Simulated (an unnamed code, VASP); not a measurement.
# MoSeS in two plane-wave programs

Aim: how closely do two programs agree when they are given the same cell, functional and k mesh? The cell is taken from a series of runs on this material, whose earlier steps may have relaxed, scaled, displaced or heated it; both programs get it as it stands.

Calculated with the unnamed code; plane waves, with VASP 6.6.1 beside it; PBEsol.

### Step 1. The structure

The cell holds 3 atoms: 1 Mo, 1 S and 1 Se. Its edges and angles: a = 3.203 Å, b = 3.179 Å, c = 30.400 Å, α = 90.0°, β = 90.0°, γ = 120.2°. Vacuum lies along c.

### Step 2. The unnamed code: zone-centre phonons, PBEsol, pair 1

The unnamed code runs on its PAW soft_1 files.

Second derivatives magnify differences that forces hide, and they need a tight electronic threshold.

The input, input.yaml:

```yaml
crystal:
  lattice:
    - [3.2031081881, 0.0, 0.0]
    - [-1.601554094, 2.7462333314, 0.0]
    - [0.0, 0.0, 30.4]
  atoms:
    - { symbol: Mo, position: [0.3328897052, 0.6657794104, 0.3297507463] }
    - { symbol: S, position: [0.6669137027, 0.3338274053, 0.3800811082] }
    - { symbol: Se, position: [0.6668632588, 0.3337265176, 0.273720777] }
  periodic: [true, true, false]
kpoints:
  mp_grid: { grid: [12, 12, 1] }
hamiltonian:
  xc: pbesol
  pseudopotentials: { kind: paw, paw: { folder: soft_1 }, xc_functional: pbe }
scf:
  occupations: { method: fixed }
output:
  eigenvalues: true
phonons:
  method: dfpt
```

Run with:

```
dft run input.yaml --threads 4 --pin off --max-ram 16384MiB --backend cpu --events-out ev --progress --plain --runs-dir out
```

Numbers of over 12 decimals in the logs are rounded to 6 here.

The program printed:

```text
zone centre: on kpoints.mp_grid the ground state, and the responses unless they are solved on pairs of k-points, stand on 43 of the mesh's 144 k-points, reduced under 2 symmetry operations, with k and −k counted as one. Each operation leaves every solved displacement unchanged or reverses it
Engine: dft, aarch64-unknown-linux-gnu
Pseudopotentials: kind: paw
Pseudopotential: Mo, paw, valence charge 14, recommended cutoff 420 eV (normal), soft_1/Mo.paw
Pseudopotential: S, paw, valence charge 6, recommended cutoff 420 eV (normal), soft_1/S.paw
Pseudopotential: Se, paw, valence charge 16, recommended cutoff 420 eV (normal), soft_1/Se.paw
Functional definition: PBEsol
  exchange = pbesol_x
  correlation = pbesol_c
Crystal: 3 atoms, lattice volume = 267.413 Å³
Basis set: ecut = 420 eV, 5273 PW (Γ), exchange–correlation on 48×48×432 points (8 copies of the dense FFT grid, shifted against one another)
Bands: 22, of which v1, the nominal top of the filled ones, is band 18 counted from 1 (17 counted from 0)
Symmetry: 2 space group operations
k-points: 43 of 144 (time reversal used)
Non-local potential: Mo, projectors of the file, l = 0: 3, l = 1: 2, l = 2: 2, l = 3: 1
Non-local potential: S, projectors of the file, l = 0: 2, l = 1: 2, l = 2: 1
Non-local potential: Se, projectors of the file, l = 0: 2, l = 1: 2, l = 2: 3, l = 3: 1
PAW form: soft (Blöchl's): semilocal exchange-correlation on the pseudo side does not see the compensation charge
PAW frozen core: Mo, regenerated for the run's functional, and the local potential with it (the file was generated under x = pbe(κ = 0.804, μ = 0.219515), c = pbe(β = 0.066725))
PAW frozen core: S, regenerated for the run's functional, and the local potential with it (the file was generated under x = pbe(κ = 0.804, μ = 0.219515), c = pbe(β = 0.066725))
PAW frozen core: Se, regenerated for the run's functional, and the local potential with it (the file was generated under x = pbe(κ = 0.804, μ = 0.219515), c = pbe(β = 0.066725))
PAW one-centre angular grid: Mo, 590 points (default); XC on 64 Gauss nodes
PAW one-centre angular grid: S, 110 points (default); XC on 64 Gauss nodes
PAW one-centre angular grid: Se, 590 points (default); XC on 64 Gauss nodes
Initial density: superposition of atomic densities (neutral atoms: chi_scale 0, normalization atom)
Initial wavefunctions: pseudopotential atomic-orbital guess
Functional: x = pbesol(κ = 0.804, μ = 0.123457), c = pbesol(β = 0.046)
SCF iter   1: F=—  HF=-11210.316482 eV  |F-HF|=—  |Δ(HF+E_count)|=         —  Δρ=3.55e-2  dr2=4.96e0  ethr=3.10e-3  ⟨swp⟩=7.2  Hψ=5457  notcnv=0  defer=71
preconditioner: auto → Resta (q_TF=auto, 1.953 Å⁻¹)  ε∞=2.2  [insulator: Δε(μ)=1.714 eV  Ē_g=8.768 eV  n_scr=18 (ndim 8)  ℏωp=9.6 eV  f_vac=0.762  ε∞_Penn≈2.2  vacuum switching on, ρ_ref=5.6e-3 e/Å³]
SCF iter   2: F=—  HF=-11209.786170 eV  |F-HF|=—  |Δ(HF+E_count)|=   5.30e-1  Δρ=2.46e-2  dr2=5.33e0  ethr=3.10e-3  ⟨swp⟩=4.7  Hψ=2965  notcnv=0  defer=73
SCF iter   3: F=—  HF=-11209.143325 eV  |F-HF|=—  |Δ(HF+E_count)|=   6.43e-1  Δρ=1.05e-2  dr2=2.95e-1  ethr=3.10e-3  ⟨swp⟩=4.9  Hψ=2362  notcnv=0  defer=83
SCF iter   4: F=—  HF=-11209.082159 eV  |F-HF|=—  |Δ(HF+E_count)|=   6.12e-2  Δρ=2.77e-3  dr2=1.68e-2  ethr=8.20e-4  ⟨swp⟩=3.3  Hψ=1900  notcnv=0  defer=82
SCF iter   5: F=—  HF=-11209.086473 eV  |F-HF|=—  |Δ(HF+E_count)|=   4.31e-3  Δρ=1.55e-3  dr2=6.52e-2  ethr=4.67e-5  ⟨swp⟩=4.8  Hψ=2248  notcnv=0  defer=86
SCF iter   6: F=—  HF=-11209.081157 eV  |F-HF|=—  |Δ(HF+E_count)|=   5.32e-3  Δρ=3.01e-4  dr2=3.73e-4  ethr=4.67e-5  ⟨swp⟩=4.0  Hψ=1466  notcnv=0  defer=86
SCF iter   7: F=—  HF=-11209.081311 eV  |F-HF|=—  |Δ(HF+E_count)|=   1.54e-4  Δρ=1.02e-4  dr2=3.88e-5  ethr=1.04e-6  ⟨swp⟩=3.9  Hψ=2370  notcnv=0  defer=86
SCF iter   8: F=—  HF=-11209.081330 eV  |F-HF|=—  |Δ(HF+E_count)|=   1.89e-5  Δρ=2.91e-5  dr2=3.40e-6  ethr=1.08e-7  ⟨swp⟩=3.8  Hψ=2141  notcnv=0  defer=85
SCF iter   9: F=—  HF=-11209.081324 eV  |F-HF|=—  |Δ(HF+E_count)|=   6.38e-6  Δρ=7.65e-6  dr2=3.79e-7  ethr=9.45e-9  ⟨swp⟩=3.0  Hψ=2017  notcnv=0  defer=85
SCF iter  10: F=—  HF=-11209.081324 eV  |F-HF|=—  |Δ(HF+E_count)|=   1.11e-7  Δρ=2.48e-6  dr2=1.44e-8  ethr=1.05e-9  ⟨swp⟩=3.1  Hψ=1918  notcnv=0  defer=85
SCF iter  11: F=—  HF=-11209.081324 eV  |F-HF|=—  |Δ(HF+E_count)|=   2.26e-8  Δρ=7.22e-7  dr2=1.69e-9  ethr=4.01e-11  ⟨swp⟩=3.2  Hψ=2109  notcnv=0  defer=84
SCF iter  12: F=—  HF=-11209.081324 eV  |F-HF|=—  |Δ(HF+E_count)|=   4.25e-9  Δρ=5.99e-7  dr2=2.86e-9  ethr=4.68e-12  ⟨swp⟩=4.0  Hψ=2298  notcnv=0  defer=82
SCF iter  13: F=-11209.081324 eV  HF=-11209.081324 eV  |F-HF|=4.37e-10  |Δ(HF+E_count)|=  2.75e-10  Δρ=1.13e-7  dr2=9.95e-11  ethr=1.00e-12  ⟨swp⟩=19.3  Hψ=10340  notcnv=0
SCF 1 converged in 13 iterations: F = -11209.081324 eV  dr2 = 9.95e-11
  greatest PAW one-centre occupation: 1.000 electrons in one spin orbital (limit 2), on the Se atom at site 2 (counted from 0), in its partial waves of l = 2
DFPT response loops at Γ: preconditioner auto → none (the input reference at scf.mixing.eps_inf says where Resta's filter doesn't serve); β = 0.50; Broyden in place of MSR1
SCF converged after 13 iterations
Free energy (F): -11209.081324 eV
Harris-Foulkes:  -11209.081324 eV  (|F-HF|=4.37e-10)
Internal energy: -11209.081324 eV  (E = F + TS)
E sigma→0 (E₀):  -11209.081324 eV
Fermi energy:    -5.659022 eV
--- Per-component energies (eV) ---
  E_band       = -1098.193414
  E_kinetic    = 640.613691
  E_local      = -85144.555079  (includes V_loc(G=0)·N_el)
  E_nonlocal   = -167.949530
  E_hartree    = 42163.254180
  E_xc         = -348.728313
  E_vxc        = -393.332437  (∫ρ·V_xc dr)
  E_paw        = -5832.754996  (= ΣΔE_a)
  E_vpaw       = -359.476516  (= ΣTr[D̂ρ^β])
  E_aug_tail   = -0.000320  (compensation charges beyond the density's cutoff)
  E_ewald      = 37479.759343
  E_core_change = 1.279701  (= ΣΔE_core)
  E_smearing   = -0.000000  (= −TS)
  E_closure    = 0.000000  (closes the sum)
  Σ components = -11209.081324   (vs F -11209.081324, Δ=0.00e0)
--- Band table (eV; the first three rows and the last of 43) ---
  k-point 0: bands = [... 14 lower, -7.7170, -6.8166, -6.7409, -5.7938, -2.6986, -2.6414, -2.3542, -2.2589]
  k-point 1: bands = [... 14 lower, -7.8795, -6.9664, -6.6952, -5.8071, -2.8485, -2.7010, -2.6181, -2.4128]
  k-point 2: bands = [... 14 lower, -7.9071, -7.2170, -6.7826, -5.9702, -3.4337, -2.9620, -2.8947, -2.0978]
  k-point 42: bands = [... 14 lower, -8.9304, -8.6153, -7.3409, -6.0660, -3.5999, -2.9166, -2.6212, -1.0942]
--- Phonons (Γ-DFPT): 9 representative perturbations + reference, on 43 of 144 k-points (Σ response iterations 42) ---
  k mesh reduced under 2 symmetry operations, with k and −k counted as one. Each operation leaves every solved displacement unchanged or reverses it
  ASR residual: 1.205e-4 → 0.000e0 eV/Å²; symmetrization residual: 1.246e-5 eV/Å²
  ASR residual per site (eV/Å²): 6.12e-6 1.21e-4 1.91e-5
  Γ frequencies (cm⁻¹): 0.00 0.00 0.00 207.16 208.00 291.36 355.63 357.76 444.08
  non-analytic LO–TO correction: not included (Born effective charges unavailable; polar crystals: no LO–TO splitting at Γ)
```

It took 94 s on 4 threads of Arm Neoverse V1, shared host; peak memory 1.3 GiB.

[end of part 1 of 3]

[Lines on the potential files, build, host, timing and source positions are cut from VASP's logs without a mark.]

[Logs are printed without paths, hosts, clocks, repeated set-up lines and the standing remarks that a program may print on its own settings, such as how far it seeks lower states.]

[Hosts, paths, dates, database ids (printed as entryN), source tags and the programs' standing remarks are cut or masked in the printed files.]

[VASP runs that did not converge can be left out without a line of their own.]
